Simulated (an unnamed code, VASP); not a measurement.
# MoS2 (2H MoS2 monolayer): VASP beside the unnamed code

Aim: how closely do two programs agree when they are given the same cell, functional and k mesh? Of the first pair: The structure shown is the end of the unnamed-code relaxation below.

Main program and level: unnamed code; plane waves, with VASP 6.6.1 beside it; PBE.

### 1. Set-up

The cell holds 3 atoms: 1 Mo and 2 S. Cell: a = 3.185 Å, b = 3.185 Å, c = 16.350 Å, α = 90.0°, β = 90.0°, γ = 120.0°. As first built, before any earlier steps moved the atoms or strained the cell (in the runner's words): own sheet built from covalent radii; start for a relaxation. Vacuum lies along c.

As a file:

```cif
data_structure
_symmetry_space_group_name_H-M 'P 1'
_symmetry_Int_Tables_number 1
_cell_length_a 3.1847
_cell_length_b 3.1847
_cell_length_c 16.3500
_cell_angle_alpha 90.000
_cell_angle_beta 90.000
_cell_angle_gamma 120.000
_cell_volume 143.61
loop_
_atom_site_label
_atom_site_type_symbol
_atom_site_fract_x
_atom_site_fract_y
_atom_site_fract_z
_atom_site_occupancy
Mo1 Mo 0.00000 0.00000 0.50000 1
S2 S 0.33333 0.66667 0.59560 1
S3 S 0.33333 0.66667 0.40440 1
```

### 2. The unnamed code: relaxation, PBE

The unnamed code runs on its default PAW (the set named soft_2) files.

This run makes the geometry at which the two programs are then compared.

input.yaml reads:

```yaml
crystal:
  lattice:
    - [3.1846670437, 0.0, 0.0]
    - [-1.5923335219, 2.7580025625, 0.0]
    - [0.0, 0.0, 16.35]
  atoms:
    - { symbol: Mo, position: [0.0, 0.0, 0.5] }
    - { symbol: S, position: [0.3333333333, 0.6666666667, 0.5955961823] }
    - { symbol: S, position: [0.3333333333, 0.6666666667, 0.4044038177] }
kpoints:
  mp_grid: { grid: [9, 9, 1] }
scf:
  occupations: { method: fermi_dirac, width: 0.05 }
  max_iter: 100
hamiltonian:
  xc: pbe
relax:
  adjacent_minimum: "off"
  f_tol: 0.01
  max_steps: 60
  cell: { fix: [c, alpha, beta] }
```

Launch:

```sh
> dft run input.yaml --threads 4 --pin off --max-ram 10240MiB --backend cpu --events-out ev --progress --plain --runs-dir out
```

Numbers of over 12 decimals in the logs are rounded to 6 here.

What it wrote:

```text
Engine: dft, x86_64-unknown-linux-gnu
Pseudopotentials: kind: paw
Pseudopotential: Mo, paw, valence charge 14, recommended cutoff 420 eV (normal), Mo.paw
Pseudopotential: S, paw, valence charge 6, recommended cutoff 420 eV (normal), S.paw
Functional definition: PBE
  parameter kappa = 0.804
  parameter beta = 0.066725
  exchange = pbe_x(kappa = kappa, mu = beta*pi^2/3)
  correlation = pbe_c(beta = beta)
Crystal: 3 atoms, lattice volume = 143.607 Å³
Basis set: ecut = 420 eV, 2827 PW (Γ), exchange–correlation on 48×48×240 points (8 copies of the dense FFT grid, shifted against one another)
Bands: 17, of which v1, the nominal top of the filled ones, is band 13 counted from 1 (12 counted from 0)
Symmetry: 12 space group operations
Space group: P-6m2 (ITA 187), of the structure as read, at distance tolerance 5.2e-5 Å
k-points: 12 of 81 (time reversal used)
Non-local potential: Mo, projectors of the file, l = 0: 3, l = 1: 2, l = 2: 2, l = 3: 1
Non-local potential: S, projectors of the file, l = 0: 2, l = 1: 2, l = 2: 2
PAW form: soft (Blöchl's): semilocal exchange-correlation on the pseudo side does not see the compensation charge
PAW one-centre angular grid: Mo, 590 points (default); XC on 64 Gauss nodes
PAW one-centre angular grid: S, 110 points (default); XC on 64 Gauss nodes
Initial density: superposition of atomic densities (neutral atoms: chi_scale 0, normalization atom), corrected by the library's trained network
Initial wavefunctions: pseudopotential atomic-orbital guess
Functional: x = pbe(κ = 0.804, μ = 0.219515), c = pbe(β = 0.066725)
SCF iter   1: F=—  HF=-6762.807089 eV  |F-HF|=—  |Δ(HF+E_count)|=         —  Δρ=3.33e-3  dr2=4.80e-3  ethr=1.77e-3  ⟨swp⟩=9.5  Hψ=1421  notcnv=0
preconditioner: auto → none  [insulator: Δε(μ)=1.650 eV  Ē_g=8.010 eV  σ=0.050 eV  W_gap=1.00  n_scr=10 (ndim 8)  ℏωp=13.1 eV  f_vac=0.597  D(μ)=0.00/eV (n_scr^D=0)  ε∞_Penn≈3.7]
SCF iter   2: F=—  HF=-6762.813915 eV  |F-HF|=—  |Δ(HF+E_count)|=   6.83e-3  Δρ=2.01e-3  dr2=6.22e-3  ethr=1.85e-5  ⟨swp⟩=2.2  Hψ=474  notcnv=0
SCF iter   3: F=—  HF=-6762.816166 eV  |F-HF|=—  |Δ(HF+E_count)|=   2.25e-3  Δρ=1.84e-3  dr2=1.03e-2  ethr=1.85e-5  ⟨swp⟩=2.0  Hψ=329  notcnv=0
SCF iter   4: F=—  HF=-6762.815123 eV  |F-HF|=—  |Δ(HF+E_count)|=   1.04e-3  Δρ=1.02e-3  dr2=5.05e-4  ethr=1.85e-5  ⟨swp⟩=2.3  Hψ=272  notcnv=0
SCF iter   5: F=—  HF=-6762.816060 eV  |F-HF|=—  |Δ(HF+E_count)|=   9.37e-4  Δρ=3.75e-5  dr2=2.48e-6  ethr=1.94e-6  ⟨swp⟩=2.0  Hψ=296  notcnv=0
SCF iter   6: F=—  HF=-6762.815948 eV  |F-HF|=—  |Δ(HF+E_count)|=   1.13e-4  Δρ=1.54e-5  dr2=3.20e-7  ethr=9.55e-9  ⟨swp⟩=3.5  Hψ=473  notcnv=0
SCF iter   7: F=-6762.815948 eV  HF=-6762.815948 eV  |F-HF|=1.03e-7  |Δ(HF+E_count)|=   1.61e-7  Δρ=4.54e-6  dr2=2.47e-8  ethr=3.85e-10  ⟨swp⟩=5.3  Hψ=815  notcnv=0
SCF 1 converged in 7 iterations: F = -6762.815948 eV  dr2 = 2.47e-8
  greatest PAW one-centre occupation: 0.998 electrons in one spin orbital (limit 2), on the Mo atom at site 0 (counted from 0), in its partial waves of l = 0
relax step   1: F+E_penalty+E_count = -6762.81594789 eV  Δ(F+E_penalty+E_count) = +0.000e0 eV  max|allowed force component| = 5.493e-3 eV/Å  Δτ_max = 0.0000 Å  P = -0.011 GPa  Ω = 143.607 Å³  fix = [c, alpha, beta]  reactions: c -0.019 GPa  (7 SCF iters, dr2 threshold 1.00e-7 eV, accepted)
Initial density: handed on by an earlier stage of this run
Initial wavefunctions: pseudopotential atomic-orbital guess (no wavefunctions were taken with the density)
iter 1 solved again at ethr=6.63e-8 eV; its pass at ethr=3.10e-3 eV (dr2=1.72e-5 eV) is discarded
SCF iter   1: F=—  HF=-6762.816063 eV  |F-HF|=—  |Δ(HF+E_count)|=         —  Δρ=4.53e-6  dr2=2.36e-8  ethr=6.63e-8  ⟨swp⟩=4.2  Hψ=2211  notcnv=0
preconditioner: auto → none  [insulator: Δε(μ)=1.658 eV  Ē_g=8.019 eV  σ=0.050 eV  W_gap=1.00  n_scr=10 (ndim 8)  ℏωp=13.1 eV  f_vac=0.597  D(μ)=0.00/eV (n_scr^D=0)  ε∞_Penn≈3.7]
SCF iter   2: F=—  HF=-6762.815948 eV  |F-HF|=—  |Δ(HF+E_count)|=   1.15e-4  Δρ=4.36e-6  dr2=7.00e-8  ethr=9.09e-11  ⟨swp⟩=3.3  Hψ=465  notcnv=0
SCF iter   3: F=—  HF=-6762.815948 eV  |F-HF|=—  |Δ(HF+E_count)|=   6.40e-9  Δρ=2.52e-6  dr2=1.79e-8  ethr=9.09e-11  ⟨swp⟩=2.1  Hψ=298  notcnv=0
SCF iter   4: F=—  HF=-6762.815948 eV  |F-HF|=—  |Δ(HF+E_count)|=   2.74e-8  Δρ=8.05e-7  dr2=1.80e-9  ethr=6.88e-11  ⟨swp⟩=1.5  Hψ=227  notcnv=0
SCF iter   5: F=—  HF=-6762.815948 eV  |F-HF|=—  |Δ(HF+E_count)|=   9.43e-9  Δρ=1.98e-7  dr2=4.60e-11  ethr=6.93e-12  ⟨swp⟩=2.3  Hψ=298  notcnv=0
SCF iter   6: F=-6762.815948 eV  HF=-6762.815948 eV  |F-HF|=2.27e-11  |Δ(HF+E_count)|=  2.43e-10  Δρ=7.90e-8  dr2=1.55e-11  ethr=1.00e-12  ⟨swp⟩=7.9  Hψ=1108  notcnv=0
SCF 2 converged in 6 iterations: F = -6762.815948 eV  dr2 = 1.55e-11
relax step   2: F+E_penalty+E_count = -6762.81594790 eV  Δ(F+E_penalty+E_count) = -1.304e-8 eV  max|allowed force component| = 5.446e-3 eV/Å  Δτ_max = 0.0000 Å  P = -0.011 GPa  Ω = 143.607 Å³  fix = [c, alpha, beta]  reactions: c -0.019 GPa  stress off target by 7.05e-3 GPa on what of the cell is left free  SCF on the basis re-selected at this cell (its energy is not comparable with the rows above)  (6 SCF iters)
basis re-selected at this cell: Δ(F+E_penalty+E_count) = -1.304e-8 eV, ΔP = +0.000 GPa vs the last step (what re-selecting the basis moved, of the pressure what is left beyond the Pulay correction that the steps carried, after the strain that the cell walked since its last selection, with what the two solves' SCF thresholds leave and, on support functions, any second-order correction that the steps lacked; it is no m [...]
SCF converged after 6 iterations
Free energy (F): -6762.815948 eV
Harris-Foulkes:  -6762.815948 eV  (|F-HF|=2.27e-11)
Internal energy: -6762.815948 eV  (E = F + TS)
E sigma→0 (E₀):  -6762.815948 eV
Fermi energy:    0.934933 eV
--- Per-component energies (eV) ---
  E_band       = -419.103630
  E_kinetic    = 654.879575
  E_local      = -11941.906366  (includes V_loc(G=0)·N_el)
  E_nonlocal   = 199.060504
  E_hartree    = 5613.232936
  E_xc         = -378.029299
  E_vxc        = -404.336399  (∫ρ·V_xc dr)
  E_paw        = -4401.469593  (= ΣΔE_a)
  E_vpaw       = -153.266619  (= ΣTr[D̂ρ^β])
  E_aug_tail   = 0.000042  (compensation charges beyond the density's cutoff)
  E_ewald      = 3491.416253
  E_smearing   = -0.000000  (= −TS)
  E_closure    = 0.000000  (closes the sum)
  Σ components = -6762.815948   (vs F -6762.815948, Δ=0.00e0)
--- Forces (eV/Å), atoms counted from 1 ---
  atom   1  Mo    -0.00000000    -0.00000000    -0.00000000
  atom   2  S     -0.00000000     0.00000000    -0.00544584
  atom   3  S      0.00000000    -0.00000000     0.00544584
  max |Σ_I F_I| component: 1.39e-17 eV/Å
--- Stress (GPa, compression-positive) ---
       -0.007055       0.000000      -0.000000
        0.000000      -0.007055       0.000000
       -0.000000       0.000000      -0.019044
  P = ⅓ Tr σ = -0.0111 GPa (-0.111 kbar)
--- Relaxed structure (1 steps of the walk, 1 accepted, 1 SCFs on fresh bases) ---
  F+E_penalty+E_count = -6762.81594790 eV   max|allowed force component| = 5.446e-3 eV/Å   (the final SCF, on the basis selected at the relaxed cell)
  cell:  # Å, volume = 143.6073 Å³
    - [3.184667, 2.8867543023858855e-11, 0.0]
    - [-1.592334, 2.758003, 0.0]
    - [0.0, 0.0, 16.35]
  atoms:
    - { symbol: Mo, position: [0.0, -2.878355989888597e-17, 0.5] }
    - { symbol: S, position: [0.333333, 0.666667, 0.5955961823] }
    - { symbol: S, position: [0.333333, 0.666667, 0.404404] }
```

Run time: 0.88 s. Hardware: 4 threads of Intel Xeon 6975P-C (Granite Rapids), shared host; peak memory 0.46 GiB.

Reading the cycles: dr2 is the Hartree energy of the density residual (eV), the measure of convergence; HF is the Harris–Foulkes estimate of the energy, which meets the free energy F at convergence.

### 3. VASP: single point, PBE, cell relaxed in part, pair 1

The same cell, functional, mesh and smearing now go to VASP, with its own data sets.

Lines of VASP's logs that name or quote its potential files are left out.

INCAR reads:

```
SYSTEM = MoS2
PREC = Accurate
ENCUT = 500
EDIFF = 1E-06
NELM = 120
ISMEAR = -1
SIGMA = 0.05
LREAL = .FALSE.
ALGO = Normal
GGA = PE
NBANDS = 19
LASPH = .TRUE.
LORBIT = 11
LWAVE = .FALSE.
LCHARG = .FALSE.
ISIF = 2
GGA_COMPAT = .FALSE.
EFERMI = MIDGAP
```

POSCAR reads:

```
MoS2
1.0
    3.1846670437      0.0000000000      0.0000000000
   -1.5923335219      2.7580025625      0.0000000000
    0.0000000000      0.0000000000     16.3500000000
Mo S
1 2
Direct
    0.0000000000      0.0000000000      0.5000000000
    0.3333333333      0.6666666667      0.5955961823
    0.3333333333      0.6666666667      0.4044038177
```

KPOINTS reads:

```
Automatic mesh
0
Gamma
9 9 1
0 0 0
```

The projector-augmented-wave data sets are Mo_sv and S (PBE family, release 64).

Launch:

```sh
> mpirun -np 1 vasp_std
```

What it wrote:

```text
[banner, memory and clock lines left out]
running    1 mpi-ranks, on    1 nodes
 distrk:  each k-point on    1 cores,    1 groups
 distr:  one band on    1 cores,    1 groups

 POSCAR found type information on POSCAR MoS
 POSCAR found :  2 types and       3 ions
 LDA part: xc-table for (Slater+PW92), standard interpolation
 POSCAR, INCAR and KPOINTS ok, starting setup
 FFT: planning ... GRIDC
 FFT: planning ... GRID_SOFT
 FFT: planning ... GRID
 WAVECAR not read
 entering main loop
       N       E                     dE             d eps       ncg     rms          rms(c)
DAV:   1     0.158571799770E+03    0.15857E+03   -0.13672E+04   592   0.109E+03
DAV:   2    -0.136681621968E+02   -0.17224E+03   -0.16855E+03   613   0.252E+02
DAV:   3    -0.232205541921E+02   -0.95524E+01   -0.94812E+01   588   0.551E+01
DAV:   4    -0.233758011446E+02   -0.15525E+00   -0.15490E+00   584   0.723E+00
DAV:   5    -0.233794062588E+02   -0.36051E-02   -0.36047E-02   573   0.109E+00    0.235E+01
DAV:   6    -0.222787696863E+02    0.11006E+01   -0.12229E+01   507   0.210E+01    0.902E+00
DAV:   7    -0.220597178404E+02    0.21905E+00   -0.58890E+00   496   0.138E+01    0.584E+00
DAV:   8    -0.218561508334E+02    0.20357E+00   -0.10769E+00   525   0.630E+00    0.160E+00
DAV:   9    -0.218569228714E+02   -0.77204E-03   -0.41204E-02   564   0.125E+00    0.797E-01
DAV:  10    -0.218530181912E+02    0.39047E-02   -0.20025E-02   518   0.901E-01    0.151E-01
DAV:  11    -0.218526390398E+02    0.37915E-03   -0.76125E-04   547   0.194E-01    0.600E-02
DAV:  12    -0.218524292449E+02    0.20979E-03   -0.23791E-04   582   0.865E-02    0.220E-02
DAV:  13    -0.218523066583E+02    0.12259E-03   -0.19128E-04   582   0.616E-02    0.524E-02
DAV:  14    -0.218523774094E+02   -0.70751E-04   -0.93986E-05   544   0.496E-02    0.198E-02
DAV:  15    -0.218523949373E+02   -0.17528E-04   -0.15876E-05   565   0.219E-02    0.931E-03
DAV:  16    -0.218524472297E+02   -0.52292E-04   -0.17064E-05   568   0.169E-02    0.441E-03
DAV:  17    -0.218525004567E+02   -0.53227E-04   -0.32965E-06   469   0.862E-03    0.205E-03
DAV:  18    -0.218525425812E+02   -0.42124E-04   -0.24176E-06   480   0.542E-03    0.333E-03
DAV:  19    -0.218525540502E+02   -0.11469E-04   -0.92421E-07   424   0.421E-03    0.642E-04
DAV:  20    -0.218525562421E+02   -0.21919E-05   -0.92694E-08   379   0.102E-03    0.526E-04
DAV:  21    -0.218525567906E+02   -0.54856E-06   -0.14836E-08   299   0.433E-04
   1 F= -.21852557E+02 E0= -.21852557E+02  d E =-.659491E-08
```

Parts of OUTCAR (step 3):

```text
ion  position               nearest neighbor table
   1  0.000  0.000  0.500-   2 2.41   3 2.41   2 2.41   3 2.41   2 2.41   3 2.41
   2  0.333  0.667  0.596-   1 2.41   1 2.41   1 2.41
   3  0.333  0.667  0.404-   1 2.41   1 2.41   1 2.41

  LATTYP: Found a hexagonal cell.
 ALAT       =     3.1846670437
 C/A-ratio  =     5.1339746905

 Subroutine GETGRP returns: Found 12 space group operations
 (whereof 12 operations were pure point group operations)

The static configuration has the point symmetry D_3h.

 Found     12 irreducible k-points:

   k-points           NKPTS =     12   k-points in BZ     NKDIM =     12   number of bands    NBANDS=     19

   dimension x,y,z NGX =    24 NGY =   24 NGZ =  120
   dimension x,y,z NGXF=    48 NGYF=   48 NGZF=  240

   ENCUT  =  500.0 eV  36.75 Ry    6.06 a.u.   5.81  5.81 29.81*2*pi/ulx,y,z

   NELECT =      26.0000    total number of electrons

 k-points in reciprocal lattice and weights: Automatic mesh
   0.00000000  0.00000000  0.00000000       0.012
   0.11111111  0.00000000  0.00000000       0.074
   0.22222222 -0.00000000  0.00000000       0.074
   0.33333333 -0.00000000  0.00000000       0.074
   0.44444444 -0.00000000  0.00000000       0.074
   0.11111111  0.11111111  0.00000000       0.074
   0.22222222  0.11111111  0.00000000       0.148
   0.33333333  0.11111111  0.00000000       0.148
   0.44444444  0.11111111  0.00000000       0.074
   0.22222222  0.22222222  0.00000000       0.074
   0.33333333  0.22222222  0.00000000       0.148
   0.33333333  0.33333333  0.00000000       0.025

 average (electrostatic) potential at core
       1 -82.7786       2 -92.4412       3 -92.4412

 E-fermi :  -0.3168

 k-point     1 :       0.0000    0.0000    0.0000
  band No.  band energies     occupation
    ...
      9      -3.7601      2.00000
     10      -2.9300      2.00000
     11      -2.6586      2.00000
     12      -2.6586      2.00000
     13      -1.1644      2.00000
     14       1.5964      0.00000
     15       1.5964      0.00000
     16       1.8418      0.00000
     17       1.8418      0.00000
     18       4.1666      0.00000
    ...

 k-point     2 :       0.1111    0.0000    0.0000
  band No.  band energies     occupation
    ...
      9      -3.6290      2.00000
     10      -3.5733      2.00000
     11      -2.9335      2.00000
     12      -2.2542      2.00000
     13      -1.2678      2.00000
     14       1.4103      0.00000
     15       1.4131      0.00000
     16       1.6473      0.00000
     17       1.8975      0.00000
     18       4.4633      0.00000
    ...

 k-point     3 :       0.2222   -0.0000    0.0000
  band No.  band energies     occupation
    ...
      9      -4.4996      2.00000
     10      -3.4937      2.00000
     11      -3.0859      2.00000
     12      -2.3860      2.00000
     13      -1.7305      2.00000
     14       1.0143      0.00000
     15       1.2729      0.00000
     16       1.6005      0.00000
     17       2.4771      0.00000
     18       5.1425      0.00000
    ...

  Total       -0.0411832     -0.0411832     -0.0758296      0.0000000      0.0000000      0.0000000
  in kB       -0.4594664     -0.4594664     -0.8460054      0.0000000      0.0000000      0.0000000
  external PRESSURE =      -0.5883127 kB  Pullay stress =       0.0000000 kB

  energy-cutoff  :      500.00
  volume of cell :      143.61
      direct lattice vectors                 reciprocal lattice vectors
     3.184667044  0.000000000  0.000000000     0.314004568  0.181290622  0.000000000
    -1.592333522  2.758002563  0.000000000     0.000000000  0.362581244  0.000000000
     0.000000000  0.000000000 16.350000000     0.000000000  0.000000000  0.061162080

 POSITION                                       TOTAL-FORCE (eV/Angst)
 -----------------------------------------------------------------------------------
      0.00000      0.00000      8.17500         0.000000      0.000000      0.000000
     -0.00000      1.83867      9.73800        -0.000000     -0.000000     -0.016947
     -0.00000      1.83867      6.61200        -0.000000     -0.000000      0.016947
 -----------------------------------------------------------------------------------
    total drift:                                0.000000     -0.000000     -0.000000

  FREE ENERGIE OF THE ION-ELECTRON SYSTEM (eV)
  ---------------------------------------------------
  free  energy   TOTEN  =       -21.8525567906 eV

  energy  without entropy=      -21.8525567840  energy(sigma->0) =      -21.85255679

 total charge
# of ion       s       p       d       tot
------------------------------------------
    1        2.288   6.216   3.928  12.431
    2        1.363   2.337   0.000   3.700
    3        1.363   2.337   0.000   3.700
--------------------------------------------------
tot          5.014  10.890   3.928  19.831

[... 3 further parts left out ...]
```

This run has no spin polarisation, so a moment on Mo, if there is one, isn't seen.

### 4. Comparison

Known differences besides the potentials themselves: the cutoff is 420 eV in the unnamed code and 500 eV in VASP; the unnamed code's pressure holds a Pulay correction, VASP's none. Total energies have different zeros and are not compared.

The two programs side by side:

| quantity | unnamed code | VASP | difference |
| --- | --- | --- | --- |
| pressure (GPa) | -0.01 | -0.06 | +0.05 |
| gap on the k mesh (eV) | 1.658 | 1.670 | -0.012 |

The largest component of a force difference here is 12 meV/Å. A gap on the mesh is an upper bound, since the band edges may lie between its points. Where the cell holds vacuum, a pressure given here is an average over it and none of the material.

### 5. The unnamed code: relaxation, PBE

The two programs are compared at the cell with which this relaxation starts, whose forces are those of its first step.

The structure compared here is the start of the unnamed-code relaxation; VASP solves that cell, so the two are compared at the walk's first step.

input.yaml reads:

```yaml
crystal:
  lattice:
    - [3.29966, 0.0, 0.0]
    - [-1.64983, 2.857589, 0.0]
    - [0.0, 0.0, 16.35]
  atoms:
    - { symbol: Mo, position: [0.0, 0.0, 0.5] }
    - { symbol: S, position: [0.33333333, 0.66666667, 0.60258482] }
    - { symbol: S, position: [0.33333333, 0.66666667, 0.39741518] }
kpoints:
  mp_grid: { grid: [6, 6, 1] }
scf:
  occupations: { method: fermi_dirac, width: 0.05 }
  max_iter: 100
hamiltonian:
  xc: pbe
relax:
  adjacent_minimum: "off"
  f_tol: 0.05
  max_steps: 40
  cell: { fix: [c, alpha, beta] }
```

Launch:

```sh
> dft run input.yaml --threads 4 --pin off --max-ram 10240MiB --backend cpu --events-out ev --progress --plain --runs-dir out
```

What it wrote:

```text
[...]
Crystal: 3 atoms, lattice volume = 154.165 Å³
Basis set: ecut = 420 eV, 3043 PW (Γ), exchange–correlation on 48×48×240 points (8 copies of the dense FFT grid, shifted against one another)
Bands: 17, of which v1, the nominal top of the filled ones, is band 13 counted from 1 (12 counted from 0)
Symmetry: 12 space group operations
[...]
k-points: 7 of 36 (time reversal used)
[...]
P = ⅓ Tr σ = -0.0069 GPa (-0.069 kbar)
--- Relaxed structure (5 steps of the walk, 5 accepted, 1 SCFs on fresh bases) ---
[...]
cell:  # Å, volume = 143.6073 Å³
    - [3.184667, 0, 0]
    - [-1.592334, 2.758003, 0]
    - [0, 0, 16.35]
  atoms:
    - { symbol: Mo, position: [3.7007434429898756e-17, 3.289549685743081e-17, 0.5] }
    - { symbol: S, position: [0.333333, 0.666667, 0.595596] }
    - { symbol: S, position: [0.333333, 0.666667, 0.404404] }
[key lines of the parts left out:]
SCF converged after 6 iterations
Free energy (F): -6762.814710 eV
Fermi energy:    0.928737 eV
```

Elapsed: 1.9 s, on 4 threads of Intel Xeon 6975P-C (Granite Rapids), shared host; peak memory 0.46 GiB.

(Part 1 of 2 ends here.)

[Lines on the potential files, build, host, timing and source positions are cut from VASP's logs without a mark.]

[Logs are printed without paths, hosts, clocks, repeated set-up lines and the standing remarks that a program may print on its own settings, such as how far it seeks lower states.]

[Hosts, paths, dates, database ids (printed as entryN), source tags and the programs' standing remarks are cut or masked in the printed files.]

[VASP runs that did not converge can be left out without a line of their own.]
